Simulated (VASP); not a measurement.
# Ni5C2 in VASP: a series of runs

Aim: see how the results for Ni5C2 move with the level of theory and the settings. Levels: LDA, PBE, PBE+D3(BJ). Tasks: single point.

Program: VASP 6.6.1. These are calculated values, not measurements. Logs are shortened: lines on timing, memory, paths and dates and some standing lists are left out, and cuts for length are marked.

## 1. Starting point

The cell holds a slab with vacuum, 7 atoms: a = 2.492 Å, b = 2.492 Å, c = 24.336 Å, α = 90.00°, β = 90.00°, γ = 120.00°.

The cell was built by a generator and needn't be a form met in nature.

## 2. Single point, LDA, collinear spin, ferromagnetic start

Contents of INCAR:

```
SYSTEM = Ni5C2
ALGO = Fast
EDIFF = 1E-7
ENCUT = 520
GGA = CA
ISIF = 2
ISMEAR = -1
ISPIN = 2
LASPH = .True.
LCHARG = .False.
LMAXMIX = 4
LORBIT = 11
LREAL = .False.
LWAVE = .False.
MAGMOM = 1 1 1 1 1 0 0
NBANDS = 42
NELM = 120
PREC = Accurate
SIGMA = 0.05
```

Contents of KPOINTS:

```
k-points
0
Gamma
  12 12 1
  0 0 0
```

Contents of POSCAR:

```
Ni5C2
1.0
    2.4920000000      0.0000000000      0.0000000000
   -1.2460000000      2.1581353062      0.0000000000
    0.0000000000      0.0000000000     24.3360000000
Ni C
5 2
Direct
    0.0000000000      0.0000000000      0.2670940171
    0.3333333333      0.6666666667      0.3506738988
    0.6666666667      0.3333333333      0.4342537804
    0.0000000000      0.0000000000      0.5178336621
    0.3333333333      0.6666666667      0.6014135437
    0.3333333333      0.6666666667      0.7329059829
    0.6666666667      0.3333333333      0.7329059829
```

Potentials or basis: VASP PAW LDA potentials, release 64 (Ni, C).

The run is started by

```
$ cat potpaw_LDA.64/Ni/POTCAR potpaw_LDA.64/C/POTCAR > POTCAR
$ mpirun -np 1 vasp_std > vasp.out
```

OUTCAR:

```text
SYSTEM = Ni5C2
   EDIFF = 1E-7
   ENCUT = 520
   GGA = CA
   ISIF = 2
   ISMEAR = -1
   ISPIN = 2
   LASPH = .True.
   LORBIT = 11
   LREAL = .False.
   NELM = 120
   PREC = Accurate

 ion  position               nearest neighbor table
   1  0.000  0.000  0.267-   2 2.49   2 2.49   2 2.49
   2  0.333  0.667  0.351-   3 2.49   3 2.49   3 2.49   1 2.49   1 2.49   1 2.49
   3  0.667  0.333  0.434-   2 2.49   2 2.49   2 2.49   4 2.49   4 2.49   4 2.49
   4  0.000  0.000  0.518-   5 2.49   5 2.49   5 2.49   3 2.49   3 2.49   3 2.49
   5  0.333  0.667  0.601-   4 2.49   4 2.49   4 2.49
   6  0.333  0.667  0.733-   7 1.44   7 1.44   7 1.44
   7  0.667  0.333  0.733-   6 1.44   6 1.44   6 1.44

  LATTYP: Found a hexagonal cell.
 ALAT       =     2.4920000000
 C/A-ratio  =     9.7656500803

  Lattice vectors:

 A1 = (   2.4920000000,   0.0000000000,   0.0000000000)
 A2 = (  -1.2460000000,   2.1581353062,   0.0000000000)
 A3 = (   0.0000000000,   0.0000000000,  24.3360000000)

Analysis of symmetry for initial positions (statically):
=====================================================================
 Subroutine PRICEL returns:
 Original cell was already a primitive cell.

 Routine SETGRP: Setting up the symmetry group for a
 hexagonal supercell.

 Subroutine GETGRP returns: Found  6 space group operations
 (whereof  6 operations were pure point group operations)
 out of a pool of 24 trial point group operations.

The static configuration has the point symmetry C_3v.

Analysis of symmetry for dynamics (positions and initial velocities):
=====================================================================
 Subroutine PRICEL returns:
 Original cell was already a primitive cell.

 Routine SETGRP: Setting up the symmetry group for a
 hexagonal supercell.

 Subroutine GETGRP returns: Found  6 space group operations
 (whereof  6 operations were pure point group operations)
 out of a pool of 24 trial point group operations.

The dynamic configuration has the point symmetry C_3v.

Analysis of structural, dynamic, and magnetic symmetry:
=====================================================================
 Subroutine PRICEL returns:
 Original cell was already a primitive cell.

 Routine SETGRP: Setting up the symmetry group for a
 hexagonal supercell.

 Subroutine GETGRP returns: Found  6 space group operations
 (whereof  6 operations were pure point group operations)
 out of a pool of 24 trial point group operations.

The overall configuration has the point symmetry C_3v.

 Subroutine INISYM returns: Found  6 space group operations
 (whereof  6 operations are pure point group operations),
 and found     1 'primitive' translations

----------------------------------------------------------------------------------------

                                     Primitive cell

  volume of cell :     130.8808

  direct lattice vectors                    reciprocal lattice vectors
     2.492000000  0.000000000  0.000000000     0.401284109  0.231681488  0.000000000
    -1.246000000  2.158135306  0.000000000     0.000000000  0.463362977  0.000000000
     0.000000000  0.000000000 24.336000000     0.000000000  0.000000000  0.041091387

  length of vectors
     2.492000000  2.492000000 24.336000000     0.463362977  0.463362977  0.041091387

  position of ions in fractional coordinates (direct lattice)
     0.000000000  0.000000000  0.267094017
     0.333333333  0.666666667  0.350673899
     0.666666667  0.333333333  0.434253780
     0.000000000  0.000000000  0.517833662
     0.333333333  0.666666667  0.601413544
     0.333333333  0.666666667  0.732905983
     0.666666667  0.333333333  0.732905983

  ion indices of the primitive-cell ions
   primitive index   ion index
                 1           1
                 2           2
                 3           3
                 4           4
                 5           5
                 6           6
                 7           7

----------------------------------------------------------------------------------------

 KPOINTS: k-points

Automatic generation of k-mesh.
 Grid dimensions read from file:
 generate k-points for:   12   12    1

 Generating k-lattice:

  Cartesian coordinates                     Fractional coordinates (reciprocal lattice)
     0.033440342  0.019306791  0.000000000     0.083333333  0.000000000  0.000000000
     0.000000000  0.038613581  0.000000000     0.000000000  0.083333333  0.000000000
     0.000000000  0.000000000  0.041091387     0.000000000  0.000000000  1.000000000

  Length of vectors
     0.038613581  0.038613581  0.041091387

  Shift w.r.t. Gamma in fractional coordinates (k-lattice)
     0.000000000  0.000000000  0.000000000

 Subroutine IBZKPT returns following result:
 ===========================================

 Found     19 irreducible k-points:

 Following reciprocal coordinates:
            Coordinates               Weight
  0.000000  0.000000  0.000000      1.000000
  0.083333 -0.000000  0.000000      6.000000
  0.166667  0.000000  0.000000      6.000000
  0.250000 -0.000000  0.000000      6.000000
  0.333333  0.000000  0.000000      6.000000
  0.416667  0.000000  0.000000      6.000000
[... 11 lines left out ...]
  0.333333  0.250000  0.000000     12.000000
  0.333333  0.333333  0.000000      2.000000
   k-points           NKPTS =     19   k-points in BZ     NKDIM =     19   number of bands    NBANDS=     42
   number of dos      NEDOS =    301   number of ions     NIONS =      7
   total plane-waves  NPLWV =  76800
   dimension x,y,z NGX =    20 NGY =   20 NGZ =  192
   dimension x,y,z NGXF=    40 NGYF=   40 NGZF=  384
   ions per type =               5   2
   NGX,Y,Z   is equivalent  to a cutoff of  13.34, 13.34, 13.12 a.u.
   NGXF,Y,Z  is equivalent  to a cutoff of  26.68, 26.68, 26.23 a.u.
 SYSTEM =  Ni5C2
   PREC   = accura    normal or accurate (medium, high low for compatibility)
   ISTART =      0    job   : 0-new  1-cont  2-samecut
   ICHARG =      2    charge: 1-file 2-atom 10-const
   ISPIN  =      2    spin polarized calculation?
   LNONCOLLINEAR =      F non collinear calculations
   LSORBIT =      F    spin-orbit coupling
   LASPH  =      T    aspherical Exc in radial PAW
   ENCUT  =  520.0 eV  38.22 Ry    6.18 a.u.   4.63  4.63 45.25*2*pi/ulx,y,z
   NELM   =    120;   NELMIN=  2; NELMDL= -5     # of ELM steps
   EDIFF  = 0.1E-06   stopping-criterion for ELM
   LREAL  =      F    real-space projection
   EDIFFG = 0.1E-05   stopping-criterion for IOM
   NSW    =      0    number of steps for IOM
   IBRION =     -1    ionic relax: 0-MD 1-quasi-New 2-CG
   NFREE  =      0    steps in history (QN), initial steepest desc. (CG)
   ISIF   =      2    stress and relaxation
   ISYM   =      2    0-nonsym 1-usesym 2-fastsym
   POTIM  = 0.5000    time-step for ionic-motion
   TEBEG  =    0.0;   TEEND  =   0.0 temperature during run
   PSTRESS=    0.0 pullay stress
   NELECT =      58.0000    total number of electrons
   NUPDOWN=      -1.0000    fix difference up-down
   EMIN   =  10.00;   EMAX   =-10.00  energy-range for DOS
   EFERMI =   0.00;   METHOD = LEGACY
   ISMEAR =    -1;   SIGMA  =   0.05  broadening in eV -4-tet -1-fermi 0-gaus
   EFERMI_NEDOS =   21; number of points for ismear=-14 and -15
   IALGO  =     68    algorithm
   IMIX   =      4    mixing-type and parameters
     AMIX     =   0.40;   BMIX     =  1.00
     AMIX_MAG =   1.60;   BMIX_MAG =  1.00
  volume/ion in A,a.u.               =      18.70       126.18
  Fermi-wavevector in a.u.,A,eV,Ry     =   1.248127  2.358618 21.195450  1.557822
  Thomas-Fermi vector in A             =   2.382228
   LORBIT       =     11    0 simple, 1 ext, 2 COOP (PROOUT), +10 PAW based schemes
   GGA     = CA    functional components
   LHFCALC =     F    Hartree Fock is set to
   AEXX    =    0.0000 exact exchange contribution
   IVDW    =     0    specifies the selected vdW correction
   LEPSILON=     F    determine dielectric tensor
   LRPA    =     F    only Hartree local field effects (RPA)
 spin polarized calculation
 RMM-DIIS sequential band-by-band and
  energy-cutoff  :      520.00
  volume of cell :      130.88
 maximum number of plane-waves:      3561
 NGX is ok and might be reduce to    20
   NGX =  9   NGY =  9   NGZ = 91

 number of electron      58.0000008 magnetization       3.1979705

 Free energy of the ion-electron system (eV)
  ---------------------------------------------------
  ext. energy  EPLUGINS =         0.00000000
  ---------------------------------------------------
  free energy    TOTEN  =       -51.17122493 eV

  energy without entropy =      -51.08548635  energy(sigma->0) =      -51.12835564

 E-fermi :   2.1168     XC(G=0):  -7.8558

 val. band max:        2.1113237951   @ k =   0.1667   0.1667   0.0000
 cond. band min:       2.1210014549   @ k =   0.3333   0.3333   0.0000
 fundamental gap:      0.0096776599
 Fermi energy:         2.1168265295

 spin component 1

 k-point     1 :       0.0000    0.0000    0.0000
  band No.  band energies     occupation
      1     -16.9570      1.00000
      2      -6.5186      1.00000
      3      -5.7220      1.00000
      4      -5.3650      1.00000
      5      -4.1942      1.00000
      6      -3.0262      1.00000
[... 33 lines left out ...]
     40      10.0145      0.00000
     41      10.1487      0.00000

 k-point     2 :       0.0833   -0.0000    0.0000
  band No.  band energies     occupation
      1     -16.7969      1.00000
      2      -6.2817      1.00000
      3      -5.5066      1.00000
      4      -5.1581      1.00000
      5      -3.9814      1.00000
      6      -2.8310      1.00000
[... 737 lines left out ...]
     40      10.8692      0.00000
     41      11.6623      0.00000

 k-point    19 :       0.3333    0.3333    0.0000
  band No.  band energies     occupation
      1     -10.1991      1.00000
      2     -10.1984      1.00000
      3      -8.2629      1.00000
      4      -1.4526      1.00000
      5      -1.3889      1.00000
      6      -1.3881      1.00000
[... 33 lines left out ...]
     40      10.1589      0.00000
     41      11.3760      0.00000
 Fermi energy:         2.1168265295

 spin component 2

 k-point     1 :       0.0000    0.0000    0.0000
  band No.  band energies     occupation
      1     -16.9555      1.00000
      2      -6.4739      1.00000
      3      -5.6948      1.00000
      4      -5.3392      1.00000
      5      -4.1220      1.00000
      6      -2.8367      1.00000
[... 33 lines left out ...]
     40      10.0845      0.00000
     41      10.1498      0.00000

 k-point     2 :       0.0833   -0.0000    0.0000
  band No.  band energies     occupation
      1     -16.7954      1.00000
      2      -6.2366      1.00000
      3      -5.4811      1.00000
      4      -5.1296      1.00000
      5      -3.9072      1.00000
      6      -2.6358      1.00000
[... 737 lines left out ...]
     40      11.0687      0.00000
     41      11.8172      0.00000

 k-point    19 :       0.3333    0.3333    0.0000
  band No.  band energies     occupation
      1     -10.1990      1.00000
      2     -10.1949      1.00000
      3      -8.2620      1.00000
      4      -0.9281      1.00000
      5      -0.9000      1.00000
      6      -0.8997      1.00000
[... 33 lines left out ...]
     40      10.3746      0.00000
     41      11.5185      0.00000
 [bands above 41 left out]

------------------------ aborting loop because EDIFF is reached ----------------------------------------

  FORCE on cell =-STRESS in cart. coord.  units (eV):
  Direction    XX          YY          ZZ          XY          YZ          ZX
  --------------------------------------------------------------------------------------
  -------------------------------------------------------------------------------------
  Total       -9.9372940     -9.9372940     -5.6677151      0.0000000      0.0000000      0.0000000
  in kB     -121.6473957   -121.6473957    -69.3813413      0.0000000      0.0000000      0.0000000
  external PRESSURE =    -104.2253776 kB  Pullay stress =       0.0000000 kB

 VOLUME and BASIS-vectors are now :
 -----------------------------------------------------------------------------
  energy-cutoff  :      520.00
  volume of cell :      130.88
      direct lattice vectors                 reciprocal lattice vectors
     2.492000000  0.000000000  0.000000000     0.401284109  0.231681488  0.000000000
    -1.246000000  2.158135306  0.000000000     0.000000000  0.463362977  0.000000000
     0.000000000  0.000000000 24.336000000     0.000000000  0.000000000  0.041091387

 POSITION                                       TOTAL-FORCE (eV/Angst)
 -----------------------------------------------------------------------------------
      0.00000      0.00000      6.50000        -0.000000      0.000000      0.731075
     -0.00000      1.43876      8.53400        -0.000000      0.000000     -0.122024
      1.24600      0.71938     10.56800         0.000000     -0.000000      0.005259
      0.00000      0.00000     12.60200        -0.000000      0.000000      0.113157
     -0.00000      1.43876     14.63600         0.000000      0.000000     -0.665696
     -0.00000      1.43876     17.83600        -0.000000      0.000000     -0.057028
      1.24600      0.71938     17.83600         0.000000      0.000000     -0.004744
 -----------------------------------------------------------------------------------
    total drift:                                0.000000     -0.000000      0.000927

  FREE ENERGIE OF THE ION-ELECTRON SYSTEM (eV)
  ---------------------------------------------------
  free  energy   TOTEN  =       -51.1712249279 eV

  energy  without entropy=      -51.0854863517  energy(sigma->0) =      -51.12835564

 total charge

# of ion       s       p       d       tot
------------------------------------------
    1        0.489   0.375   8.313   9.177
    2        0.492   0.488   8.322   9.302
    3        0.499   0.492   8.319   9.310
    4        0.492   0.488   8.322   9.302
    5        0.489   0.378   8.320   9.186
    6        0.846   1.757   0.000   2.603
    7        0.847   1.755   0.000   2.602
--------------------------------------------------
tot          4.153   5.734  41.595  51.482

 magnetization (x)

# of ion       s       p       d       tot
------------------------------------------
    1       -0.003  -0.017   0.658   0.638
    2       -0.006  -0.019   0.688   0.663
    3       -0.004  -0.018   0.658   0.636
    4       -0.006  -0.018   0.688   0.663
    5       -0.002  -0.016   0.647   0.628
    6       -0.000  -0.001   0.000  -0.002
    7        0.000   0.003   0.000   0.003
--------------------------------------------------
tot         -0.021  -0.086   3.338   3.231
```

Wall time 11 min (1 thread of Intel Xeon Platinum 8488C (Sapphire Rapids), shared host); peak memory 0.3 GiB.

What came out:

* Free energy: -51.1712 eV
* Largest force: 0.731 eV/Å
* Band gap on the k mesh: none (metal or under the smearing width)
* Net moment: 3.20 μB per cell
* Site moments: Ni +0.64, +0.66, +0.63; C -0.00, +0.00 μB
* Valence electrons inside the program's atomic spheres: Ni 9.18, 9.30, 9.31, 9.19; C 2.60

Forces in eV/Å, atoms in the order of the input:
```
Ni   0.000  0.000  0.731
Ni   0.000  0.000 -0.122
Ni   0.000  0.000  0.005
Ni   0.000  0.000  0.113
Ni   0.000  0.000 -0.666
C    0.000  0.000 -0.057
C    0.000  0.000 -0.005
```

## 3. Single point, PBE, collinear spin, ferromagnetic start

Changes to INCAR since step 2:

```diff
@@ -4,3 +4,3 @@
 ENCUT = 520
-GGA = CA
+GGA = PE
 ISIF = 2
```

KPOINTS is that of step 2.

POSCAR is that of step 2.

Potentials or basis: VASP PAW PBE potentials, release 64 (Ni, C).

The run is started by

```
$ cat potpaw_PBE.64/Ni/POTCAR potpaw_PBE.64/C/POTCAR > POTCAR
$ mpirun -np 1 vasp_std > vasp.out
```

Wall time 12 min (1 thread of Intel Xeon Platinum 8488C (Sapphire Rapids), shared host); peak memory 0.41 GiB.

It converged, with:

| Property | Result |
| --- | --- |
| Free energy | -44.5136 eV |
| Largest force | 0.243 eV/Å |
| Band gap on the k mesh | none (metal or under the smearing width) |
| Net moment | 3.42 μB per cell |
| Site moments | Ni +0.70, +0.71, +0.68, +0.69; C -0.00, +0.01 μB |
| Valence electrons inside the program's atomic spheres | Ni 9.17, 9.29, 9.30, 9.18; C 2.61 |

Forces on the atoms (eV/Å):
```
Ni   0.000  0.000  0.182
Ni   0.000  0.000 -0.134
Ni   0.000  0.000  0.006
Ni   0.000  0.000  0.125
Ni   0.000  0.000 -0.243
C    0.000  0.000  0.012
C    0.000  0.000  0.052
```

Levels at points of the mesh, in eV from the Fermi level:
Spin up:
| k point | band 27 | band 28 | band 29 | band 30 | band 31 | band 32 | band 33 | band 34 | band 35 | band 36 |
| --- | --- | --- | --- | --- | --- | --- | --- | --- | --- | --- |
| (0.00, 0.00, 0.00) | -1.26 | -1.02 | -1.02 | -0.74 | -0.74 | -0.65 | -0.65 | -0.35 | 0.34 | 3.93 |
| (0.50, 0.00, 0.00) | -0.57 | -0.43 | -0.43 | 0.41 | 1.31 | 1.73 | 2.26 | 2.56 | 2.60 | 5.88 |
Spin down:
```tsv
k point	band 23	band 24	band 25	band 26	band 27	band 28	band 29	band 30
(0.00, 0.00, 0.00)	-1.32	-0.67	-0.67	-0.56	-0.56	-0.33	-0.33	-0.18
(0.50, 0.00, 0.00)	0.03	0.17	0.23	0.24	0.32	0.43	0.45	0.56
```

## 4. Single point, PBE+D3(BJ), collinear spin, ferromagnetic start

Changes to INCAR since step 3:

```diff
@@ -8,2 +8,3 @@
 ISPIN = 2
+IVDW = 12
 LASPH = .True.
```

KPOINTS is that of step 3.

POSCAR is that of step 3.

The run is started by

```
$ cat potpaw_PBE.64/Ni/POTCAR potpaw_PBE.64/C/POTCAR > POTCAR
$ mpirun -np 1 vasp_std > vasp.out
```

Wall time 11 min (1 thread of Intel Xeon Platinum 8488C (Sapphire Rapids), shared host); peak memory 0.41 GiB.

It converged, with:

```yaml
Free_energy: -46.6984 eV
Largest_force: 0.260 eV/Å
Band_gap_on_the_k_mesh: none (metal or under the smearing width)
Net_moment: 3.42 μB per cell
Site_moments: Ni +0.70, +0.71, +0.68, +0.69; C -0.00, +0.01 μB
Valence_electrons_inside_the_program's_atomic_spheres: Ni 9.17, 9.29, 9.30, 9.18; C 2.61
Dispersion_energy_per_atom: -0.312 eV
```

Forces in eV/Å, atoms in the order of the input:
```
Ni   0.000  0.000  0.260
Ni   0.000  0.000 -0.013
Ni   0.000  0.000  0.011
Ni   0.000  0.000  0.020
Ni   0.000  0.000 -0.227
C    0.000  0.000 -0.045
C    0.000  0.000 -0.005
```

Levels at points of the mesh, in eV from the Fermi level:
Spin up:
```csv
k point,band 27,band 28,band 29,band 30,band 31,band 32,band 33,band 34,band 35,band 36
"(0.00, 0.00, 0.00)",-1.26,-1.02,-1.02,-0.74,-0.74,-0.65,-0.65,-0.35,0.34,3.93
"(0.50, 0.00, 0.00)",-0.57,-0.43,-0.43,0.41,1.31,1.73,2.26,2.56,2.60,5.88
```
Spin down:
| k point | band 22 | band 23 | band 24 | band 25 | band 26 | band 27 | band 28 | band 29 | band 30 | band 31 |
| --- | --- | --- | --- | --- | --- | --- | --- | --- | --- | --- |
| (0.00, 0.00, 0.00) | -1.32 | -1.32 | -0.67 | -0.67 | -0.56 | -0.56 | -0.33 | -0.33 | -0.18 | -0.01 |
| (0.50, 0.00, 0.00) | -0.19 | 0.03 | 0.17 | 0.23 | 0.24 | 0.32 | 0.43 | 0.45 | 0.56 | 1.46 |

## 5. Summary

```tsv
level	potentials or basis	gap on the mesh (eV)	moment (μB)	largest force (eV/Å)
LDA	VASP PAW LDA potentials, release 64 (Ni, C)	none	3.20	0.73
PBE	VASP PAW PBE potentials, release 64 (Ni, C)	none	3.42	0.24
PBE+D3(BJ)	VASP PAW PBE potentials, release 64 (Ni, C)	none	3.42	0.26
```

Alike in all rows: task single point; spin collinear, ferromagnetic start; cell as given; k mesh 12 × 12 × 1; cutoff (eV) 520; smearing fermi-dirac 0.05 eV.

Total energies depend on the potentials used, so only differences within one code and one set of settings carry meaning.
